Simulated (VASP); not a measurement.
Level of theory: PBEsol GGA with spin-orbit coupling, VASP's PBE PAW potentials (set 64) (plane waves; VASP).

A VASP calculation is set up with these files.

File KPOINTS_OPT:
```
k-points along high-symmetry lines
8
Line-mode
Reciprocal
  0.000000   0.000000   0.000000 ! GAMMA
  0.500000   0.000000   0.500000 ! X

  0.500000   0.000000   0.500000 ! X
  0.625000   0.250000   0.625000 ! U

  0.375000   0.375000   0.750000 ! K
  0.000000   0.000000   0.000000 ! GAMMA

  0.000000   0.000000   0.000000 ! GAMMA
  0.500000   0.500000   0.500000 ! L

  0.500000   0.500000   0.500000 ! L
  0.500000   0.250000   0.750000 ! W

  0.500000   0.250000   0.750000 ! W
  0.500000   0.000000   0.500000 ! X
```

INCAR:
```
! general
SYSTEM     = TiN
PREC       = Accurate
ENCUT      = 520
LREAL      = .FALSE.
LASPH      = .TRUE.

! electronic loop
EDIFF      = 1E-6
NELM       = 100
ALGO       = Normal
LMAXMIX    = 4

! smearing
ISMEAR     = 0
SIGMA      = 0.05

! functional
GGA        = PS
GGA_COMPAT = .FALSE.

! spin
MAGMOM     = 0 0 0 0 0 0
LSORBIT    = .TRUE.

! output
LWAVE      = .FALSE.
LCHARG     = .FALSE.
```

**KPOINTS**
```
Automatic mesh
0
Gamma
13 13 13
0 0 0
```

POSCAR:
```
TiN
1.0
  0.0000000000   2.1031677039   2.1031677039
  2.1031677039   0.0000000000   2.1031677039
  2.1031677039   2.1031677039   0.0000000000
Ti N
1 1
Cartesian
  0.0000000000   0.0000000000   0.0000000000
  2.1031677039   2.1031677039   2.1031677039
```

POTCAR, in this order: Ti_sv N (PBE.64 set). Program: vasp_ncl.

Output of the run:

### OUTCAR
```
 ion  position               nearest neighbor table
   1  0.000  0.000  0.000-   2 2.10   2 2.10   2 2.10   2 2.10   2 2.10   2 2.10
   2  0.500  0.500  0.500-   1 2.10   1 2.10   1 2.10   1 2.10   1 2.10   1 2.10
  LATTYP: Found a face centered cubic cell.
 ALAT       =     4.2063354078
 Subroutine PRICEL returns:
 Original cell was already a primitive cell.
 Subroutine GETGRP returns: Found 48 space group operations
The static configuration has the point symmetry O_h .
The dynamic configuration has the point symmetry O_h .
The overall configuration has the point symmetry O_h .
 Subroutine INISYM returns: Found 48 space group operations
 Subroutine IBZKPT returns following result:
 Found     84 irreducible k-points:

 Following reciprocal coordinates:
            Coordinates               Weight
  0.000000  0.000000  0.000000      1.000000
  0.076923  0.000000  0.000000      8.000000
  0.153846  0.000000  0.000000      8.000000
  0.230769  0.000000  0.000000      8.000000
  0.307692  0.000000  0.000000      8.000000
  0.384615  0.000000  0.000000      8.000000
  0.461538  0.000000  0.000000      8.000000
  0.076923  0.076923  0.000000      6.000000
  0.153846  0.076923  0.000000     24.000000
  0.230769  0.076923  0.000000     24.000000
  0.307692  0.076923  0.000000     24.000000
  0.384615  0.076923  0.000000     24.000000
  0.461538  0.076923  0.000000     24.000000
 -0.461538  0.076923  0.000000     24.000000
 -0.384615  0.076923  0.000000     24.000000
 -0.307692  0.076923  0.000000     24.000000
 -0.230769  0.076923  0.000000     24.000000
 -0.153846  0.076923  0.000000     24.000000
 -0.076923  0.076923  0.000000     12.000000
  0.153846  0.153846  0.000000      6.000000
  0.230769  0.153846  0.000000     24.000000
  0.307692  0.153846  0.000000     24.000000
  0.384615  0.153846  0.000000     24.000000
  0.461538  0.153846  0.000000     24.000000
 -0.461538  0.153846  0.000000     24.000000
 -0.384615  0.153846  0.000000     24.000000
 -0.307692  0.153846  0.000000     24.000000
 -0.230769  0.153846  0.000000     24.000000
 -0.153846  0.153846  0.000000     12.000000
  0.230769  0.230769  0.000000      6.000000
  0.307692  0.230769  0.000000     24.000000
  0.384615  0.230769  0.000000     24.000000
  0.461538  0.230769  0.000000     24.000000
 -0.461538  0.230769  0.000000     24.000000
 -0.384615  0.230769  0.000000     24.000000
 -0.307692  0.230769  0.000000     24.000000
 -0.230769  0.230769  0.000000     12.000000
  0.307692  0.307692  0.000000      6.000000
  0.384615  0.307692  0.000000     24.000000
  0.461538  0.307692  0.000000     24.000000
   k-points           NKPTS =     84   k-points in BZ     NKDIM =     84   number of bands    NBANDS=     24
   number of dos      NEDOS =    301   number of ions     NIONS =      2
   total plane-waves  NPLWV =  13824
   dimension x,y,z NGX =    24 NGY =   24 NGZ =   24
   dimension x,y,z NGXF=    48 NGYF=   48 NGZF=   48
   ions per type =               1   1
   PREC   = accura    normal or accurate (medium, high low for compatibility)
   ISTART =      0    job   : 0-new  1-cont  2-samecut
   ICHARG =      2    charge: 1-file 2-atom 10-const
   ISPIN  =      1    spin polarized calculation?
   LNONCOLLINEAR =      T non collinear calculations
   LSORBIT =      T    spin-orbit coupling
   INIWAV =      1    electr: 0-lowe 1-rand  2-diag
   ENCUT  =  520.0 eV  38.22 Ry    6.18 a.u.   5.53  5.53  5.53*2*pi/ulx,y,z
   NELM   =    100;   NELMIN=  2; NELMDL= -5     # of ELM steps
   EDIFF  = 0.1E-05   stopping-criterion for ELM
   LREAL  =      F    real-space projection
   NLSPLINE    = F    spline interpolate recip. space projectors
...
```

### OSZICAR
```
       N       E                     dE             d eps       ncg     rms          rms(c)
DAV:   1     0.197252631385E+03    0.19725E+03   -0.86387E+03  4032   0.178E+03
DAV:   2    -0.128208162671E+01   -0.19853E+03   -0.19008E+03  4288   0.506E+02
DAV:   3    -0.244700061052E+02   -0.23188E+02   -0.22729E+02  6184   0.159E+02
DAV:   4    -0.256955070808E+02   -0.12255E+01   -0.12019E+01  5608   0.319E+01
DAV:   5    -0.257320089857E+02   -0.36502E-01   -0.36496E-01  5288   0.492E+00    0.193E+01
DAV:   6    -0.209523018559E+02    0.47797E+01   -0.28359E+01  5088   0.718E+01    0.597E+00
DAV:   7    -0.208180434653E+02    0.13426E+00   -0.37393E+00  4856   0.233E+01    0.539E+00
DAV:   8    -0.207886919190E+02    0.29352E-01   -0.43632E-01  4688   0.891E+00    0.898E-01
DAV:   9    -0.207860150181E+02    0.26769E-02   -0.55431E-02  5312   0.354E+00    0.656E-01
DAV:  10    -0.207887654379E+02   -0.27504E-02   -0.16759E-02  4848   0.199E+00    0.422E-01
DAV:  11    -0.207876789826E+02    0.10865E-02   -0.34168E-03  4552   0.860E-01    0.810E-02
DAV:  12    -0.207876575063E+02    0.21476E-04   -0.65848E-04  5472   0.315E-01    0.618E-02
DAV:  13    -0.207876551083E+02    0.23980E-05   -0.12063E-04  5304   0.136E-01    0.448E-03
DAV:  14    -0.207876548021E+02    0.30615E-06   -0.28023E-06  4536   0.201E-02
   1 F= -.20787655E+02 E0= -.20786800E+02  d E =-.170931E-02  mag=     0.0000    -0.0000     0.0000
       N       E                     dE             ncg
```

### OUTCAR
```
------------------------ aborting loop because EDIFF is reached ----------------------------------------
  FORCE on cell =-STRESS in cart. coord.  units (eV):
  Direction    XX          YY          ZZ          XY          YZ          ZX
  --------------------------------------------------------------------------------------
  Total       -0.0250187     -0.0250187     -0.0250187     -0.0000000      0.0000000     -0.0000000
  in kB       -2.1543866     -2.1543866     -2.1543866     -0.0000000      0.0000000     -0.0000000
  external PRESSURE =      -2.1543866 kB  Pullay stress =       0.0000000 kB
  volume of cell :       18.61
      direct lattice vectors                 reciprocal lattice vectors
     0.000000000  2.103167704  2.103167704    -0.237736629  0.237736629  0.237736629
     2.103167704  0.000000000  2.103167704     0.237736629 -0.237736629  0.237736629
     2.103167704  2.103167704  0.000000000     0.237736629  0.237736629 -0.237736629
 POSITION                                       TOTAL-FORCE (eV/Angst)
 -----------------------------------------------------------------------------------
      0.00000      0.00000      0.00000        -0.000000      0.000000     -0.000000
      2.10317      2.10317      2.10317         0.000000     -0.000000      0.000000
 -----------------------------------------------------------------------------------
    total drift:                                0.000000     -0.000000     -0.000000
  FREE ENERGIE OF THE ION-ELECTRON SYSTEM (eV)
  ---------------------------------------------------
  free  energy   TOTEN  =       -20.7876548021 eV

  energy  without entropy=      -20.7859454963  energy(sigma->0) =      -20.78680015

 Ion:    1  E_soc:     -0.0104938

 Ion:    2  E_soc:     -0.0000856
```
(Selected blocks of OUTCAR.)

The compound is TiN in the rock salt structure. It was relaxed first.
